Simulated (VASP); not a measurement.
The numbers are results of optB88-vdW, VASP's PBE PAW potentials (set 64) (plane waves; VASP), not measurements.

Input for VASP

INCAR:
```
# general
SYSTEM   = Ag
PREC     = Accurate
ENCUT    = 520   # plane-wave cut-off (eV)
LREAL    = .FALSE.
LASPH    = .TRUE.   # aspherical one-centre terms
ICHARG   = 11   # fixed density

# electronic loop
EDIFF    = 1E-7
NELM     = 100   # most electronic steps
ALGO     = Normal
LMAXMIX  = 4

# smearing
ISMEAR   = 0   # Gaussian
SIGMA    = 0.05   # width (eV)

# functional
GGA      = BO
LUSE_VDW = .TRUE.
AGGAC    = 0.0
PARAM1   = 0.1833333333
PARAM2   = 0.22

# output
LWAVE    = .FALSE.
LCHARG   = .FALSE.
LORBIT   = 11
```

### POSCAR
```
Ag
1
    0.0000000000     2.0639950479     2.0639950479
    2.0639950479     0.0000000000     2.0639950479
    2.0639950479     2.0639950479     0.0000000000
Ag
1
Direct
  0.0000000000   0.0000000000   0.0000000000
```

**KPOINTS**
```
k-points along high-symmetry lines
15
Line-mode
Reciprocal
  0.000000   0.000000   0.000000 ! GAMMA
  0.500000   0.000000   0.500000 ! X

  0.500000   0.000000   0.500000 ! X
  0.625000   0.250000   0.625000 ! U

  0.375000   0.375000   0.750000 ! K
  0.000000   0.000000   0.000000 ! GAMMA

  0.000000   0.000000   0.000000 ! GAMMA
  0.500000   0.500000   0.500000 ! L

  0.500000   0.500000   0.500000 ! L
  0.500000   0.250000   0.750000 ! W

  0.500000   0.250000   0.750000 ! W
  0.500000   0.000000   0.500000 ! X
```

POTCAR, in this order: Ag (PBE.64 set). Program: vasp_std. Read from the step before: CHGCAR.

Output

### OUTCAR
```
 ion  position               nearest neighbor table
   1  0.000  0.000  0.000-
  LATTYP: Found a face centered cubic cell.
 ALAT       =     4.1279900958
 Subroutine PRICEL returns:
 Original cell was already a primitive cell.
 Subroutine GETGRP returns: Found 48 space group operations
The static configuration has the point symmetry O_h .
The dynamic configuration has the point symmetry O_h .
 Subroutine INISYM returns: Found 48 space group operations
   k-points           NKPTS =     90   k-points in BZ     NKDIM =     90   number of bands    NBANDS=      9
   number of dos      NEDOS =    301   number of ions     NIONS =      1
   total plane-waves  NPLWV =  13824
   dimension x,y,z NGX =    24 NGY =   24 NGZ =   24
   dimension x,y,z NGXF=    48 NGYF=   48 NGZF=   48
   ions per type =               1
   PREC   = accura    normal or accurate (medium, high low for compatibility)
   ISTART =      0    job   : 0-new  1-cont  2-samecut
   ICHARG =     11    charge: 1-file 2-atom 10-const
   ISPIN  =      1    spin polarized calculation?
   LNONCOLLINEAR =      F non collinear calculations
   LSORBIT =      F    spin-orbit coupling
   INIWAV =      1    electr: 0-lowe 1-rand  2-diag
   ENCUT  =  520.0 eV  38.22 Ry    6.18 a.u.   5.43  5.43  5.43*2*pi/ulx,y,z
   NELM   =    100;   NELMIN=  2; NELMDL= -5     # of ELM steps
...
```

File OSZICAR:
```
       N       E                     dE             d eps       ncg     rms          rms(c)
DAV:   1     0.487460830202E+02    0.48746E+02   -0.58425E+03  1668   0.110E+03
DAV:   2     0.191045023195E+00   -0.48555E+02   -0.46124E+02  1680   0.210E+02
DAV:   3    -0.165647512969E+00   -0.35669E+00   -0.35641E+00  2007   0.218E+01
DAV:   4    -0.166467951697E+00   -0.82044E-03   -0.82041E-03  1847   0.924E-01
DAV:   5    -0.166474669994E+00   -0.67183E-05   -0.67171E-05  1919   0.726E-02
DAV:   6    -0.166474748942E+00   -0.78948E-07   -0.79894E-07  1866   0.676E-03
   1 F= -.16647475E+00 E0= -.16612670E+00  d E =-.696100E-03
```

**OUTCAR**
```
 val. band max:        9.1314350327   @ k =   0.2946   0.2946   0.5893

 cond. band min:       9.1567944686   @ k =   0.5000   0.4107   0.5893



 k-point     1 :       0.0000    0.0000    0.0000
  band No.  band energies     occupation
      1       0.3551      2.00000
      2       3.1332      2.00000
      3       3.1332      2.00000
      4       3.1332      2.00000
      5       4.1068      2.00000
      6       4.1068      2.00000
      7      24.0545      0.00000
      8      27.2317      0.00000
      9      27.2317      0.00000

 k-point     2 :       0.0357    0.0000    0.0357
  band No.  band energies     occupation
      1       0.4074      2.00000
      2       3.1135      2.00000
      3       3.1517      2.00000
      4       3.1517      2.00000
      5       4.0868      2.00000
      6       4.1154      2.00000
      7      24.0686      0.00000
      8      27.0460      0.00000
      9      27.0881      0.00000

 k-point     3 :       0.0714    0.0000    0.0714
  band No.  band energies     occupation
      1       0.5624      2.00000
      2       3.0557      2.00000
      3       3.2069      2.00000
      4       3.2069      2.00000
      5       4.0298      2.00000
      6       4.1408      2.00000
      7      24.1095      0.00000
      8      26.5433      0.00000
      9      26.6612      0.00000

 k-point     4 :       0.1071    0.0000    0.1071
  band No.  band energies     occupation
      1       0.8133      2.00000
      2       2.9639      2.00000
      3       3.2978      2.00000
      4       3.2978      2.00000
      5       3.9454      2.00000
      6       4.1821      2.00000
      7      24.1730      0.00000
      8      25.9683      0.00000
      9      25.9830      0.00000

 k-point     5 :       0.1429    0.0000    0.1429
  band No.  band energies     occupation
      1       1.1447      2.00000
      2       2.8440      2.00000
      3       3.4224      2.00000
      4       3.4224      2.00000
...
```

The density is held fixed in this step, so its total energy and stress have no physical meaning. Ag is a metal: the "val. band max" and "cond. band min" are only the levels next to the Fermi level at the sampled points of the path, not the edges of a gap. That Fermi level comes from filling the path's points, so take it from a run on a regular mesh instead.

The compound is Ag in the fcc structure. It was relaxed first.
